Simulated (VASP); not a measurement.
Output of a VASP run:

### OUTCAR
```
 ion  position               nearest neighbor table
   1  0.000  0.000  0.000-   4 2.14   3 2.14   4 2.14   4 2.14   3 2.14   3 2.14
   2  0.500  0.500  0.500-   3 2.14   4 2.14   3 2.14   3 2.14   4 2.14   4 2.14
   3  0.250  0.250  0.250-   1 2.14   2 2.14   1 2.14   1 2.14   2 2.14   2 2.14
   4  0.750  0.750  0.750-   2 2.14   1 2.14   2 2.14   2 2.14   1 2.14   1 2.14
  LATTYP: Found a trigonal (rhomboedric) cell.
 ALAT       =     5.7173822021
 COS(alpha) =     0.8748644417
 Subroutine PRICEL returns following result:
  LATTYP: Found a trigonal (rhomboedric) cell.
 ALAT       =     3.1964604034
 COS(alpha) =     0.5996530459
 Subroutine GETGRP returns: Found 12 space group operations
The static configuration has the point symmetry D_3d.
The dynamic configuration has the point symmetry D_3d.
The overall configuration has the point symmetry D_3d.
 Subroutine INISYM returns: Found 12 space group operations
 Subroutine IBZKPT returns following result:
 Found    146 irreducible k-points:

 Following reciprocal coordinates:
            Coordinates               Weight
  0.000000  0.000000  0.000000      1.000000
  0.090909 -0.000000 -0.000000      6.000000
  0.181818 -0.000000 -0.000000      6.000000
  0.272727 -0.000000 -0.000000      6.000000
  0.363636 -0.000000 -0.000000      6.000000
  0.454545 -0.000000  0.000000      6.000000
  0.090909  0.090909 -0.000000      6.000000
  0.181818  0.090909 -0.000000     12.000000
  0.272727  0.090909 -0.000000     12.000000
  0.363636  0.090909 -0.000000     12.000000
  0.454545  0.090909 -0.000000     12.000000
 -0.454545  0.090909 -0.000000     12.000000
 -0.363636  0.090909  0.000000     12.000000
 -0.272727  0.090909  0.000000     12.000000
 -0.181818  0.090909 -0.000000     12.000000
 -0.090909  0.090909  0.000000      6.000000
  0.181818  0.181818 -0.000000      6.000000
  0.272727  0.181818 -0.000000     12.000000
  0.363636  0.181818 -0.000000     12.000000
  0.454545  0.181818 -0.000000     12.000000
 -0.454545  0.181818  0.000000     12.000000
 -0.363636  0.181818  0.000000     12.000000
 -0.272727  0.181818  0.000000     12.000000
 -0.181818  0.181818  0.000000      6.000000
  0.272727  0.272727 -0.000000      6.000000
  0.363636  0.272727 -0.000000     12.000000
  0.454545  0.272727  0.000000     12.000000
 -0.454545  0.272727 -0.000000     12.000000
 -0.363636  0.272727 -0.000000     12.000000
 -0.272727  0.272727  0.000000      6.000000
  0.363636  0.363636 -0.000000      6.000000
  0.454545  0.363636 -0.000000     12.000000
 -0.454545  0.363636  0.000000     12.000000
 -0.363636  0.363636 -0.000000      6.000000
  0.454545  0.454545 -0.000000      6.000000
 -0.454545  0.454545  0.000000      6.000000
  0.090909  0.090909  0.090909      2.000000
  0.181818  0.090909  0.090909      6.000000
  0.272727  0.090909  0.090909      6.000000
  0.363636  0.090909  0.090909      6.000000
   k-points           NKPTS =    146   k-points in BZ     NKDIM =    146   number of bands    NBANDS=     18
   number of dos      NEDOS =    301   number of ions     NIONS =      4
   total plane-waves  NPLWV = 110592
   dimension x,y,z NGX =    48 NGY =   48 NGZ =   48
   dimension x,y,z NGXF=    96 NGYF=   96 NGZF=   96
   ions per type =               2   2
   PREC   = accura    normal or accurate (medium, high low for compatibility)
   ISTART =      0    job   : 0-new  1-cont  2-samecut
   ICHARG =      2    charge: 1-file 2-atom 10-const
   ISPIN  =      2    spin polarized calculation?
   LNONCOLLINEAR =      F non collinear calculations
   LSORBIT =      F    spin-orbit coupling
   INIWAV =      1    electr: 0-lowe 1-rand  2-diag
   ENCUT  =  520.0 eV  38.22 Ry    6.18 a.u.  10.63 10.63 10.63*2*pi/ulx,y,z
   NELM   =    100;   NELMIN=  2; NELMDL= -5     # of ELM steps
   EDIFF  = 0.1E-05   stopping-criterion for ELM
   LREAL  =      F    real-space projection
   NLSPLINE    = F    spline interpolate recip. space projectors
...
```

**OSZICAR**
```
       N       E                     dE             d eps       ncg     rms          rms(c)
DAV:   1     0.257489392715E+03    0.25749E+03   -0.14057E+04 10592   0.190E+03
DAV:   2     0.726199444076E+01   -0.25023E+03   -0.24167E+03 10566   0.407E+02
DAV:   3    -0.336813200351E+02   -0.40943E+02   -0.39166E+02 16062   0.169E+02
DAV:   4    -0.354181016867E+02   -0.17368E+01   -0.17110E+01 14240   0.359E+01
DAV:   5    -0.354584278023E+02   -0.40326E-01   -0.40195E-01 14910   0.480E+00    0.221E+01
DAV:   6    -0.313484512212E+02    0.41100E+01   -0.68464E+01 16692   0.111E+02    0.253E+01
DAV:   7    -0.299049428043E+02    0.14435E+01   -0.11516E+01 16750   0.734E+01    0.125E+01
DAV:   8    -0.299975493639E+02   -0.92607E-01   -0.14688E+00 11332   0.105E+01    0.767E+00
DAV:   9    -0.299531347502E+02    0.44415E-01   -0.28406E-01 18170   0.120E+01    0.170E+00
DAV:  10    -0.299522512122E+02    0.88354E-03   -0.88492E-02 14340   0.711E+00    0.450E-01
DAV:  11    -0.299510636915E+02    0.11875E-02   -0.24812E-02 16308   0.227E+00    0.105E-01
DAV:  12    -0.299511542457E+02   -0.90554E-04   -0.12784E-03 10752   0.360E-01    0.710E-02
DAV:  13    -0.299511534941E+02    0.75164E-06   -0.33776E-04 13910   0.261E-01    0.351E-02
DAV:  14    -0.299511468486E+02    0.66455E-05   -0.21047E-05 14506   0.911E-02    0.161E-02
DAV:  15    -0.299511466130E+02    0.23558E-06   -0.99499E-06 11482   0.448E-02
   1 F= -.29951147E+02 E0= -.29950557E+02  d E =-.299511E+02  mag=    -0.0000
```

OUTCAR:
```
------------------------ aborting loop because EDIFF is reached ----------------------------------------
  FORCE on cell =-STRESS in cart. coord.  units (eV):
  Direction    XX          YY          ZZ          XY          YZ          ZX
  --------------------------------------------------------------------------------------
  Total        0.0241023      0.0241023      0.0241023     -0.0695991     -0.0695991     -0.0695991
  in kB        0.9957525      0.9957525      0.9957525     -2.8753919     -2.8753919     -2.8753919
  external PRESSURE =       0.9957525 kB  Pullay stress =       0.0000000 kB
  volume of cell :       38.78
      direct lattice vectors                 reciprocal lattice vectors
     4.508576556  2.486080920  2.486080920     0.364784768 -0.129653876 -0.129653876
     2.486080920  4.508576556  2.486080920    -0.129653876  0.364784768 -0.129653876
     2.486080920  2.486080920  4.508576556    -0.129653876 -0.129653876  0.364784768
 POSITION                                       TOTAL-FORCE (eV/Angst)
 -----------------------------------------------------------------------------------
      0.00000      0.00000      0.00000         0.000000     -0.000000     -0.000000
      4.74037      4.74037      4.74037        -0.000000      0.000000     -0.000000
      2.37018      2.37018      2.37018        -0.000000     -0.000000      0.000000
      7.11055      7.11055      7.11055         0.000000      0.000000     -0.000000
 -----------------------------------------------------------------------------------
    total drift:                                0.000000     -0.000000     -0.000000
  FREE ENERGIE OF THE ION-ELECTRON SYSTEM (eV)
  ---------------------------------------------------
  free  energy   TOTEN  =       -29.9511466130 eV

  energy  without entropy=      -29.9493784659  energy(sigma->0) =      -29.95055723

 total charge

# of ion       s       p       d       tot
------------------------------------------
    1        0.297   0.372   6.135   6.804
    2        0.297   0.372   6.135   6.804
    3        1.564   3.422   0.000   4.987
    4        1.564   3.422   0.000   4.987
--------------------------------------------------
tot          3.724   7.589  12.269  23.582

 magnetization (x)

# of ion       s       p       d       tot
------------------------------------------
    1        0.001  -0.007   3.399   3.394
    2       -0.001   0.007  -3.399  -3.394
    3        0.000   0.000   0.000   0.000
    4        0.000   0.000   0.000   0.000
--------------------------------------------------
tot          0.000   0.000   0.000   0.000

 reached required accuracy - stopping structural energy minimisation
```
(Selected blocks of OUTCAR.)

**POSCAR**
```
FeO
1
    4.5085765562     2.4860809200     2.4860809200
    2.4860809200     4.5085765562     2.4860809200
    2.4860809200     2.4860809200     4.5085765562
Fe O
2 2
Direct
  0.0000000000   1.0000000000   0.0000000000
  0.5000000000   0.5000000000   0.5000000000
  0.2500000000   0.2500000000   0.2500000000
  0.7500000000   0.7500000000   0.7500000000
```

Question: Reconstruct the remaining input files.

Answer: Several could match; the one computed here: the input of the run itself, PBE GGA, plane waves, VASP's PBE PAW potentials (set 64).

### INCAR
```
SYSTEM = FeO
PREC = Accurate; ENCUT = 520; LREAL = .False.
LASPH = .True.
EDIFF = 1E-6; NELM = 100; ALGO = Normal
LMAXMIX = 4
ISMEAR = 1; SIGMA = 0.1
GGA = PE
MAGMOM = 4.0 -4.0 0.0 0.0
ISPIN = 2
IBRION = 2; NSW = 60; ISIF = 3
EDIFFG = -0.02
LWAVE = .False.; LCHARG = .False.; LORBIT = 10
```

### KPOINTS
```
kpoints
0
gamma
 11 11 11
0 0 0
```

POTCAR, in this order: Fe O (PBE.64 set). Program: vasp_std.

The compound is FeO in the rock salt, AFM-II order structure. It was relaxed first. The start is the result of an earlier pass.
